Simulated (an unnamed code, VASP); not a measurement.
**Cross-check of K4Sr2Al4Si3O16 (aluminosilicate glass) between VASP and the unnamed code**

Wanted: the spread between two codes on one cell, functional and k mesh. Of the first pair: The structure shown is the start of the unnamed-code relaxation below; VASP solves that cell, so the two are compared at the walk's first step.

Method: plane waves, with VASP 6.6.1 beside it; PBE, in the unnamed code.

**1. Set-up**

The cell holds 29 atoms: 3 Si, 4 Al, 2 Sr, 4 K and 16 O. Its edges and angles: a = 7.427 Å, b = 7.427 Å, c = 7.427 Å, α = 90.0°, β = 90.0°, γ = 90.0°. As first built, before any earlier steps moved the atoms or strained the cell (in the runner's words): kind aluminosilicate glass; units_of_the_quenched_model {'SiO2': 3, 'Al2O3': 2, 'SrO': 2, 'K2O': 2}; melt_K 3500; rate_K_ps 20; atoms 29.

**2. The unnamed code: relaxation, PBE**

The unnamed code runs on its default PAW (the set named soft_2) files.

The two programs are compared at the cell with which this relaxation starts, whose forces are those of its first step.

input.yaml reads:

```yaml
crystal:
  lattice:
    - [7.4268207847, 0.0, 0.0]
    - [0.0, 7.4268207847, 0.0]
    - [0.0, 0.0, 7.4268207847]
  atoms:
    - { symbol: Si, position: [0.248212, 0.715299, 0.043135] }
    - { symbol: Si, position: [0.480529, 0.053818, 0.102915] }
    - { symbol: Si, position: [0.042592, 0.842548, 0.700497] }
    - { symbol: Al, position: [0.760072, 0.105348, 0.812332] }
    - { symbol: Al, position: [0.118144, 0.567927, 0.393594] }
    - { symbol: Al, position: [0.803636, 0.366396, 0.513241] }
    - { symbol: Al, position: [0.479892, 0.456777, 0.249248] }
    - { symbol: Sr, position: [0.964066, 0.063944, 0.276707] }
    - { symbol: Sr, position: [0.794649, 0.565971, 0.998491] }
    - { symbol: K, position: [0.671518, 0.772941, 0.473125] }
    - { symbol: K, position: [0.400809, 0.227776, 0.563153] }
    - { symbol: K, position: [0.486808, 0.756028, 0.697281] }
    - { symbol: K, position: [0.20521, 0.304015, 0.846478] }
    - { symbol: O, position: [0.535217, 0.092057, 0.895674] }
    - { symbol: O, position: [0.165347, 0.719515, 0.842701] }
    - { symbol: O, position: [0.752675, 0.144812, 0.577368] }
    - { symbol: O, position: [0.423971, 0.589776, 0.056196] }
    - { symbol: O, position: [0.641424, 0.952561, 0.191709] }
    - { symbol: O, position: [0.885949, 0.222105, 0.962546] }
    - { symbol: O, position: [0.720678, 0.485913, 0.686747] }
    - { symbol: O, position: [0.351356, 0.563664, 0.41209] }
    - { symbol: O, position: [0.698412, 0.447004, 0.314771] }
    - { symbol: O, position: [0.094346, 0.636352, 0.168345] }
    - { symbol: O, position: [0.302189, 0.916581, 0.102837] }
    - { symbol: O, position: [0.029741, 0.368158, 0.452938] }
    - { symbol: O, position: [0.856703, 0.881065, 0.804052] }
    - { symbol: O, position: [0.152997, 0.011567, 0.652659] }
    - { symbol: O, position: [0.015615, 0.732289, 0.519] }
    - { symbol: O, position: [0.419458, 0.236905, 0.198885] }
  symmetry: { detect: false }
kpoints:
  mp_grid: { grid: [2, 2, 2] }
scf:
  occupations: { method: fermi_dirac, width: 0.05 }
hamiltonian:
  xc: pbe
output:
  forces: true
  stress: true
relax:
  f_tol: 0.04
  max_steps: 100
  escape_saddle: false
  cell: { stress_tol: 0.6, fix: [shape] }
```

Launch:

```
dft run input.yaml --threads 4 --pin off --max-ram 8192MiB --backend cpu --events-out ev --progress --plain --runs-dir out
```

Numbers of over 12 decimals in the logs are rounded to 6 here.

Log:

```text
Engine: dft, aarch64-unknown-linux-gnu
Pseudopotentials: kind: paw
Pseudopotential: Si, paw, valence charge 4, recommended cutoff 420 eV (normal), Si.paw
Pseudopotential: Al, paw, valence charge 3, recommended cutoff 420 eV (normal), Al.paw
Pseudopotential: Sr, paw, valence charge 10, recommended cutoff 420 eV (normal), Sr.paw
Pseudopotential: K, paw, valence charge 9, recommended cutoff 420 eV (normal), K.paw
Pseudopotential: O, paw, valence charge 6, recommended cutoff 420 eV (normal), O.paw
Functional definition: PBE
  parameter kappa = 0.804
  parameter beta = 0.066725
  exchange = pbe_x(kappa = kappa, mu = beta*pi^2/3)
  correlation = pbe_c(beta = beta)
Crystal: 29 atoms, lattice volume = 409.646 Å³
Basis set: ecut = 420 eV, 8121 PW (Γ), exchange–correlation on 100×100×100 points (8 copies of the dense FFT grid, shifted against one another)
Bands: 117, of which v1, the nominal top of the filled ones, is band 88 counted from 1 (87 counted from 0)
Symmetry: 1 space group operations
k-points: 8
Non-local potential: Si, projectors of the file, l = 0: 2, l = 1: 2, l = 2: 2
Non-local potential: Al, projectors of the file, l = 0: 2, l = 1: 2, l = 2: 1
Non-local potential: Sr, projectors of the file, l = 0: 3, l = 1: 2, l = 2: 2
Non-local potential: K, projectors of the file, l = 0: 3, l = 1: 2, l = 2: 2
Non-local potential: O, projectors of the file, l = 0: 2, l = 1: 2, l = 2: 1
PAW form: soft (Blöchl's): semilocal exchange-correlation on the pseudo side does not see the compensation charge
PAW one-centre angular grid: Si, 110 points (default); XC on 64 Gauss nodes
PAW one-centre angular grid: Al, 110 points (default); XC on 64 Gauss nodes
PAW one-centre angular grid: Sr, 110 points (default); XC on 64 Gauss nodes
PAW one-centre angular grid: K, 110 points (default); XC on 64 Gauss nodes
PAW one-centre angular grid: O, 110 points (default); XC on 64 Gauss nodes
Initial density: superposition of atomic densities (neutral atoms: chi_scale 0, normalization atom), corrected by the library's trained network
Initial wavefunctions: pseudopotential atomic-orbital guess
Functional: x = pbe(κ = 0.804, μ = 0.219515), c = pbe(β = 0.066725)
SCF iter   1: F=—  HF=-26409.377705 eV  |F-HF|=—  |Δ(HF+E_count)|=         —  Δρ=5.89e-3  dr2=3.56e-1  ethr=1.77e-3  ⟨swp⟩=8.6  Hψ=4984  notcnv=0  defer=65
preconditioner: auto → Resta (q_TF=auto, 2.370 Å⁻¹)  ε∞=3.4  [insulator: Δε(μ)=3.112 eV  Ē_g=15.273 eV  σ=0.050 eV  W_gap=1.00  n_scr=80 (ndim 8)  ℏωp=23.5 eV  f_vac=0.057  D(μ)=0.00/eV (n_scr^D=0)  ε∞_Penn≈3.4]
SCF iter   2: F=—  HF=-26409.288915 eV  |F-HF|=—  |Δ(HF+E_count)|=   8.88e-2  Δρ=2.97e-3  dr2=1.05e-1  ethr=2.02e-4  ⟨swp⟩=2.4  Hψ=1619  notcnv=0  defer=183
SCF iter   3: F=—  HF=-26409.258871 eV  |F-HF|=—  |Δ(HF+E_count)|=   3.00e-2  Δρ=2.71e-3  dr2=3.31e-2  ethr=5.96e-5  ⟨swp⟩=2.8  Hψ=1497  notcnv=0  defer=183
SCF iter   4: F=—  HF=-26409.250913 eV  |F-HF|=—  |Δ(HF+E_count)|=   7.96e-3  Δρ=7.28e-4  dr2=2.70e-3  ethr=1.88e-5  ⟨swp⟩=2.0  Hψ=1287  notcnv=0  defer=183
SCF iter   5: F=—  HF=-26409.250818 eV  |F-HF|=—  |Δ(HF+E_count)|=   9.46e-5  Δρ=4.22e-4  dr2=6.34e-4  ethr=1.53e-6  ⟨swp⟩=2.1  Hψ=1337  notcnv=0  defer=182
SCF iter   6: F=—  HF=-26409.250766 eV  |F-HF|=—  |Δ(HF+E_count)|=   5.24e-5  Δρ=1.23e-4  dr2=5.84e-5  ethr=3.60e-7  ⟨swp⟩=2.0  Hψ=1406  notcnv=0  defer=182
SCF iter   7: F=—  HF=-26409.249782 eV  |F-HF|=—  |Δ(HF+E_count)|=   9.84e-4  Δρ=4.08e-5  dr2=7.80e-6  ethr=3.32e-8  ⟨swp⟩=2.0  Hψ=1467  notcnv=0  defer=182
SCF iter   8: F=—  HF=-26409.249788 eV  |F-HF|=—  |Δ(HF+E_count)|=   6.68e-6  Δρ=2.85e-5  dr2=2.77e-6  ethr=4.43e-9  ⟨swp⟩=2.0  Hψ=1406  notcnv=0  defer=182
SCF iter   9: F=—  HF=-26409.249789 eV  |F-HF|=—  |Δ(HF+E_count)|=   4.56e-7  Δρ=5.99e-6  dr2=1.99e-7  ethr=1.58e-9  ⟨swp⟩=2.0  Hψ=1406  notcnv=0  defer=182
SCF iter  10: F=-26409.249789 eV  HF=-26409.249789 eV  |F-HF|=3.12e-8  |Δ(HF+E_count)|=   2.78e-7  Δρ=4.47e-6  dr2=7.15e-8  ethr=5.68e-11  ⟨swp⟩=4.0  Hψ=2920  notcnv=0
SCF 1 converged in 10 iterations: F = -26409.249789 eV  dr2 = 7.15e-8
  greatest PAW one-centre occupation: 0.988 electrons in one spin orbital (limit 2), on the K atom at site 9 (counted from 0), in its partial waves of l = 0
relax step   1: F+E_penalty+E_count = -26409.24978914 eV  Δ(F+E_penalty+E_count) = +0.000e0 eV  max|allowed force component| = 4.925e0 eV/Å  Δτ_max = 0.0000 Å  P = +9.609 GPa  Ω = 409.646 Å³  fix = [alpha, beta, gamma, b/a, c/a]  reactions: b/a -2.112, c/a +1.280 GPa; alpha +0.170, beta +5.387, gamma -1.491 GPa/rad  (10 SCF iters, dr2 threshold 1.00e-7 eV, accepted)
[...]
relax step  16: F+E_penalty+E_count = -26412.93173075 eV  Δ(F+E_penalty+E_count) = -1.188e-3 eV  max|allowed force component| = 3.646e-2 eV/Å  Δτ_max = 0.0177 Å  P = -0.017 GPa  Ω = 458.674 Å³  energy of the carried Pulay correction = -2.319e-2 eV  fix = [alpha, beta, gamma, b/a, c/a]  reactions: b/a -0.367, c/a -0.151 GPa; alpha +0.621, beta +0.150, gamma -0.557 GPa/rad  (7 SCF iters, dr2 threshold 2.85e-7 eV, accepted)
[...]
relax step  17: F+E_penalty+E_count = -26412.95572726 eV  Δ(F+E_penalty+E_count) = -2.400e-2 eV  max|allowed force component| = 3.661e-2 eV/Å  Δτ_max = 0.0000 Å  P = +0.014 GPa  Ω = 458.674 Å³  fix = [alpha, beta, gamma, b/a, c/a]  reactions: b/a -0.367, c/a -0.150 GPa; alpha +0.622, beta +0.149, gamma -0.557 GPa/rad  stress off target by 1.36e-2 GPa on what of the cell is left free  SCF on the basis re-selected at this cell (its energy is not comparable with the rows above)  (5 SCF iters)
basis re-selected at this cell: Δ(F+E_penalty+E_count) = -2.400e-2 eV, ΔP = +0.031 GPa vs the last step (what re-selecting the basis moved, of the pressure what is left beyond the Pulay correction that the steps carried, after the strain that the cell walked since its last selection, with what the two solves' SCF thresholds leave and, on support functions, any second-order correction that the steps lacked; it is no m [...]
SCF converged after 5 iterations
Free energy (F): -26412.955727 eV
Harris-Foulkes:  -26412.955727 eV  (|F-HF|=1.03e-8)
Internal energy: -26412.955727 eV  (E = F + TS)
E sigma→0 (E₀):  -26412.955727 eV
Fermi energy:    5.886288 eV
--- Per-component energies (eV) ---
  E_band       = -895.977327
  E_kinetic    = 4583.923728
  E_local      = -10885.727725  (includes V_loc(G=0)·N_el)
  E_nonlocal   = 1333.025094
  E_hartree    = 3821.459869
  E_xc         = -2411.790615
  E_vxc        = -2771.284109  (∫ρ·V_xc dr)
  E_paw        = -14461.437320  (= ΣΔE_a)
  E_vpaw       = -798.873095  (= ΣTr[D̂ρ^β])
  E_aug_tail   = 0.039918  (compensation charges beyond the density's cutoff)
  E_ewald      = -8392.448677
  E_smearing   = -0.000000  (= −TS)
  E_closure    = -0.000000  (closes the sum)
  Σ components = -26412.955727   (vs F -26412.955727, Δ=0.00e0)
--- Forces (eV/Å), atoms counted from 1 ---
  atom   1  Si     0.00912077    -0.00657016     0.01397816
  atom   2  Si    -0.00272663     0.00447840    -0.02386375
  atom   3  Si    -0.00189349     0.03661234    -0.02474767
  atom   4  Al    -0.02126727    -0.00405592     0.01752376
  atom   5  Al     0.00476031     0.00590956    -0.00329924
  atom   6  Al    -0.00166405     0.00095077    -0.02657691
  atom   7  Al     0.01625171     0.01378833    -0.01094043
  atom   8  Sr    -0.00507398     0.01088190    -0.00274624
  atom   9  Sr    -0.00337998    -0.00271351     0.01487934
  atom  10  K     -0.00315573     0.00062770    -0.00021581
  atom  11  K     -0.00411484     0.00178989     0.00788331
  atom  12  K      0.00641899    -0.01036345    -0.00182899
  atom  13  K      0.00787438    -0.00745818    -0.00416122
  atom  14  O      0.01662387     0.00105872     0.01403294
  atom  15  O     -0.01014588    -0.00489155     0.01536352
  atom  16  O      0.00569194     0.00556224     0.01185893
  atom  17  O     -0.01934438    -0.00734734     0.00696523
  atom  18  O     -0.01822132     0.00404647     0.00000948
  atom  19  O      0.00789710     0.00547935    -0.01090692
  atom  20  O     -0.00198958    -0.00746115    -0.00375937
  atom  21  O     -0.00692490     0.00556397     0.00369715
  atom  22  O     -0.00377361    -0.00734404     0.01546750
  atom  23  O      0.01165732     0.00485458    -0.00270564
  atom  24  O      0.00667777    -0.00174390    -0.01577049
  atom  25  O     -0.00684574     0.00119846     0.00389414
  atom  26  O      0.01653257     0.00253379    -0.01790961
  atom  27  O     -0.00442248    -0.01037368     0.00253232
  atom  28  O     -0.01084223    -0.02216039     0.02287506
  atom  29  O      0.01629282    -0.01285073    -0.00154922
  max |Σ_I F_I| component: 2.07e-5 eV/Å
--- Stress (GPa, compression-positive) ---
        0.530509       0.556628      -0.149249
        0.556633      -0.353163      -0.621555
       -0.149254      -0.621558      -0.136571
  P = ⅓ Tr σ = 0.0136 GPa (0.136 kbar)
--- Relaxed structure (15 steps of the walk, 14 accepted, 2 SCFs on fresh bases) ---
  F+E_penalty+E_count = -26412.95572726 eV   max|allowed force component| = 3.661e-2 eV/Å   (the final SCF, on the basis selected at the relaxed cell)
  cell:  # Å, volume = 458.6741 Å³
    - [7.712019, 0, 0]
    - [0, 7.712019, 0]
    - [0, 0, 7.712019]
  atoms:
    - { symbol: Si, position: [0.246990, 0.716888, 0.071828] }
    - { symbol: Si, position: [0.483608, 0.046539, 0.086093] }
    - { symbol: Si, position: [0.072506, 0.849539, 0.732206] }
    - { symbol: Al, position: [0.766684, 0.104166, 0.804983] }
    - { symbol: Al, position: [0.128715, 0.558659, 0.416380] }
    - { symbol: Al, position: [0.773448, 0.386306, 0.525897] }
    - { symbol: Al, position: [0.465750, 0.435899, 0.239892] }
    - { symbol: Sr, position: [0.893177, 0.163739, 0.234318] }
    - { symbol: Sr, position: [0.807021, 0.566624, 0.959197] }
    - { symbol: K, position: [0.758196, 0.786486, 0.446741] }
    - { symbol: K, position: [0.403925, 0.129659, 0.494478] }
    - { symbol: K, position: [0.445984, 0.726025, 0.694777] }
    - { symbol: K, position: [0.206239, 0.308761, 0.840158] }
    - { symbol: O, position: [0.552507, 0.048817, 0.885003] }
    - { symbol: O, position: [0.149553, 0.699977, 0.879558] }
    - { symbol: O, position: [0.737361, 0.165387, 0.584263] }
    - { symbol: O, position: [0.420862, 0.591803, 0.068900] }
    - { symbol: O, position: [0.634896, 0.985361, 0.217490] }
    - { symbol: O, position: [0.871555, 0.254876, 0.943589] }
    - { symbol: O, position: [0.711001, 0.537645, 0.677659] }
    - { symbol: O, position: [0.345814, 0.493561, 0.424710] }
    - { symbol: O, position: [0.685575, 0.424156, 0.302553] }
    - { symbol: O, position: [0.093814, 0.649164, 0.202257] }
    - { symbol: O, position: [0.306251, 0.917595, 0.108336] }
    - { symbol: O, position: [-0.00512523, 0.381479, 0.454211] }
    - { symbol: O, position: [0.874317, 0.891964, 0.801313] }
    - { symbol: O, position: [0.198537, 0.00958991, 0.713038] }
    - { symbol: O, position: [0.074075, 0.732941, 0.553975] }
    - { symbol: O, position: [0.398982, 0.235506, 0.144913] }
```

The job ended after 1.7 min (4 threads of Arm Neoverse V2, shared host; peak memory 1.5 GiB).

(Part 1 of 3 ends here.)

[Lines on the potential files, build, host, timing and source positions are cut from VASP's logs without a mark.]

[Logs are printed without paths, hosts, clocks, repeated set-up lines and the standing remarks that a program may print on its own settings, such as how far it seeks lower states.]

[Hosts, paths, dates, database ids (printed as entryN), source tags and the programs' standing remarks are cut or masked in the printed files.]

[VASP runs that did not converge can be left out without a line of their own.]
